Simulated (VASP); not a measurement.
Output of a VASP run:

File OSZICAR:
```
       N       E                     dE             d eps       ncg     rms          rms(c)
DAV:   1     0.205905393352E+03    0.20591E+03   -0.17891E+04  1868   0.966E+02
DAV:   2    -0.236846235215E+02   -0.22959E+03   -0.22446E+03  2100   0.257E+02
DAV:   3    -0.354132501631E+02   -0.11729E+02   -0.11675E+02  2282   0.579E+01
DAV:   4    -0.355735897836E+02   -0.16034E+00   -0.16017E+00  2175   0.685E+00
DAV:   5    -0.355772681733E+02   -0.36784E-02   -0.36774E-02  2329   0.916E-01    0.170E+01
DAV:   6    -0.341998654307E+02    0.13774E+01   -0.35946E+00  2167   0.213E+01    0.123E+01
DAV:   7    -0.340922739105E+02    0.10759E+00   -0.18351E+00  2196   0.690E+00    0.446E+00
DAV:   8    -0.340778823172E+02    0.14392E-01   -0.20171E-01  2147   0.474E+00    0.116E+00
DAV:   9    -0.340772533903E+02    0.62893E-03   -0.22283E-02  2252   0.182E+00    0.299E-01
DAV:  10    -0.340771969603E+02    0.56430E-04   -0.26896E-03  2147   0.401E-01    0.847E-02
DAV:  11    -0.340773475964E+02   -0.15064E-03   -0.10130E-03  2240   0.274E-01    0.672E-02
DAV:  12    -0.340773283348E+02    0.19262E-04   -0.25049E-04  2155   0.181E-01    0.411E-02
DAV:  13    -0.340773465149E+02   -0.18180E-04   -0.27508E-05  2203   0.432E-02    0.217E-02
DAV:  14    -0.340773447212E+02    0.17936E-05   -0.13327E-05  2189   0.440E-02    0.231E-03
DAV:  15    -0.340773449214E+02   -0.20018E-06   -0.23939E-06  1466   0.105E-02
   1 F= -.34077345E+02 E0= -.34077331E+02  d E =-.281891E-04
```

OUTCAR:
```
------------------------ aborting loop because EDIFF is reached ----------------------------------------
  FORCE on cell =-STRESS in cart. coord.  units (eV):
  Direction    XX          YY          ZZ          XY          YZ          ZX
  --------------------------------------------------------------------------------------
  Total        9.3586641      9.3586641      8.2252453      0.0000000      0.0000000      0.0000000
  in kB       94.4261543     94.4261543     82.9902940      0.0000000      0.0000000      0.0000000
  external PRESSURE =      90.6142008 kB  Pullay stress =       0.0000000 kB
  volume of cell :      158.79
      direct lattice vectors                 reciprocal lattice vectors
    -2.720932000  2.720932000  5.362123000     0.000000000  0.183760564  0.093246649
     2.720932000 -2.720932000  5.362123000     0.183760564  0.000000000  0.093246649
     2.720932000  2.720932000 -5.362123000     0.183760564  0.183760564  0.000000000
  FREE ENERGIE OF THE ION-ELECTRON SYSTEM (eV)
  ---------------------------------------------------
  free  energy   TOTEN  =       -34.0773449214 eV

  energy  without entropy=      -34.0773167323  energy(sigma->0) =      -34.07733083
```
(Selected blocks of OUTCAR.)

POSCAR:
```
CdSiP2
1
   -2.7209320000     2.7209320000     5.3621230000
    2.7209320000    -2.7209320000     5.3621230000
    2.7209320000     2.7209320000    -5.3621230000
Cd Si P
2 2 4
Direct
  0.7500000000   0.2500000000   0.5000000000
  0.0000000000   0.0000000000   0.0000000000
  0.2500000000   0.7500000000   0.5000000000
  0.5000000000   0.5000000000   0.0000000000
  0.1324000000   0.1250000000   0.5074000000
  0.6176000000   0.6250000000   0.4926000000
  0.3750000000   0.8676000000   0.9926000000
  0.8750000000   0.3824000000   0.0074000000
```

Problem. Reconstruct the remaining input files.

Solution. This is not unique; one that fits is the input of the run itself, PBE GGA, plane waves, VASP's PBE PAW potentials (set 64).

File KPOINTS:
```
Automatic mesh
0
Gamma
6 6 6
0 0 0
```

### INCAR
```
! general
SYSTEM   =  CdSiP2
PREC     =  Accurate
ENCUT    =  300   ! plane-wave cut-off (eV)
LREAL    =  .FALSE.
LASPH    =  .TRUE.   ! aspherical one-centre terms

! electronic loop
EDIFF    =  1E-6
NELM     =  100   ! most electronic steps
ALGO     =  Normal   ! blocked Davidson
LMAXMIX  =  4

! smearing
ISMEAR   =  0   ! Gaussian
SIGMA    =  0.272   ! width (eV)

! functional
GGA      =  PE

! ions
ISIF     =  2   ! forces and stress, cell fixed

! output
LWAVE    =  .FALSE.
LCHARG   =  .FALSE.
```

POTCAR, in this order: Cd Si P (PBE.64 set). Program: vasp_std.

At this cut-off the stress carries a Pulay error, which pulls relaxed volumes low.

The structure was generated: CdSiP2 was put into an ordered model structure, which need not be its known phase. The cell was not relaxed at this level.
